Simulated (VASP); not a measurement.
Output of a VASP run:

**OSZICAR**
```
       N       E                     dE             d eps       ncg     rms          rms(c)
DAV:   1     0.216733938124E+02    0.21673E+02   -0.34646E+03   480   0.787E+02
DAV:   2    -0.697442908931E+01   -0.28648E+02   -0.26935E+02   608   0.993E+01
DAV:   3    -0.778437384894E+01   -0.80994E+00   -0.80994E+00   560   0.230E+01
DAV:   4    -0.778713488116E+01   -0.27610E-02   -0.27610E-02   704   0.155E+00
DAV:   5    -0.778713843683E+01   -0.35557E-05   -0.35557E-05   600   0.413E-02    0.298E+00
DAV:   6    -0.752896610215E+01    0.25817E+00   -0.54241E-01   512   0.346E+00    0.190E+00
DAV:   7    -0.748603191405E+01    0.42934E-01   -0.23025E-01   592   0.241E+00    0.939E-01
DAV:   8    -0.748562774794E+01    0.40417E-03   -0.90890E-03   520   0.700E-01    0.203E-01
DAV:   9    -0.748559677781E+01    0.30970E-04   -0.11763E-04   680   0.835E-02    0.121E-01
DAV:  10    -0.748561743133E+01   -0.20654E-04   -0.15581E-04   568   0.712E-02    0.271E-02
DAV:  11    -0.748561216125E+01    0.52701E-05   -0.22383E-05   528   0.234E-02    0.990E-03
DAV:  12    -0.748561226543E+01   -0.10417E-06   -0.19316E-06   416   0.832E-03
   1 F= -.80497683E+01 E0= -.80497683E+01  d E =-.804977E+01
       N       E                     dE             d eps       ncg     rms          rms(c)
DAV:   1    -0.748481617483E+01    0.79599E-03   -0.25877E-03   528   0.307E-01    0.597E-02
DAV:   2    -0.748471186393E+01    0.10431E-03   -0.24587E-04   480   0.838E-02    0.203E-02
DAV:   3    -0.748469641403E+01    0.15450E-04   -0.85369E-05   504   0.478E-02    0.118E-02
DAV:   4    -0.748469648432E+01   -0.70288E-07   -0.81382E-07   400   0.731E-03
   2 F= -.80497982E+01 E0= -.80497982E+01  d E =-.299509E-04
```

### OUTCAR
```
------------------------ aborting loop because EDIFF is reached ----------------------------------------
 Edisp (eV)   -0.56510
  FORCE on cell =-STRESS in cart. coord.  units (eV):
  Direction    XX          YY          ZZ          XY          YZ          ZX
  --------------------------------------------------------------------------------------
  Total       0.00402     0.00402     0.00402     0.00000     0.00000    -0.00000
  in kB       0.15879     0.15879     0.15879     0.00000     0.00000    -0.00000
  external pressure =        0.16 kB  Pullay stress =        0.00 kB
  volume of cell :       40.60
      direct lattice vectors                 reciprocal lattice vectors
     0.000000000  2.727997457  2.727997457    -0.183284628  0.183284628  0.183284628
     2.727997457  0.000000000  2.727997457     0.183284628 -0.183284628  0.183284628
     2.727997457  2.727997457 -0.000000000     0.183284628  0.183284628 -0.183284628
 POSITION                                       TOTAL-FORCE (eV/Angst)
 -----------------------------------------------------------------------------------
      2.72800      0.00000      2.72800         0.000000      0.000000      0.000000
      2.72800      2.72800      2.72800        -0.000000     -0.000000     -0.000000
 -----------------------------------------------------------------------------------
    total drift:                               -0.000000     -0.000000      0.000000
  FREE ENERGIE OF THE ION-ELECTRON SYSTEM (eV)
  ---------------------------------------------------
  free  energy   TOTEN  =        -8.0497982409 eV

  energy  without entropy=       -8.0497982409  energy(sigma->0) =       -8.04979824

 reached required accuracy - stopping structural energy minimisation
```
(Selected blocks of OUTCAR.)

### POSCAR
```
MgSe
1
    0.0000000000     2.7300000000     2.7300000000
    2.7300000000     0.0000000000     2.7300000000
    2.7300000000     2.7300000000     0.0000000000
Mg Se
1 1
Direct
  0.0000000000   0.0000000000   0.0000000000
  0.5000000000   0.5000000000   0.5000000000
```

Question: Write an INCAR and KPOINTS that could have produced this output.

Answer: This is not unique; one that fits is the input of the run itself, PBE GGA with D3 dispersion (zero damping), plane waves, VASP's PBE PAW potentials (set 64).

File KPOINTS:
```
Automatic mesh
0
Gamma
8 8 8
0 0 0
```

### INCAR
```
# general
SYSTEM  = MgSe
PREC    = Accurate
ENCUT   = 520
LREAL   = .FALSE.
LASPH   = .TRUE.

# electronic loop
EDIFF   = 1E-6   # SCF stop (eV)
NELM    = 100   # most electronic steps
ALGO    = Normal   # blocked Davidson
LMAXMIX = 4   # l cut-off of mixed one-centre charges

# smearing
ISMEAR  = 0   # Gaussian
SIGMA   = 0.05

# functional
GGA     = PE   # PBE
IVDW    = 11

# ions
IBRION  = 2   # conjugate gradients
NSW     = 60   # most ionic steps
ISIF    = 3
EDIFFG  = -0.01

# output
LWAVE   = .FALSE.
LCHARG  = .FALSE.
```

POTCAR, in this order: Mg Se (PBE.64 set). Program: vasp_std.

The compound is MgSe in the rock salt structure. This run relaxes it. Symmetry was kept, so distortions that lower it aren't found.
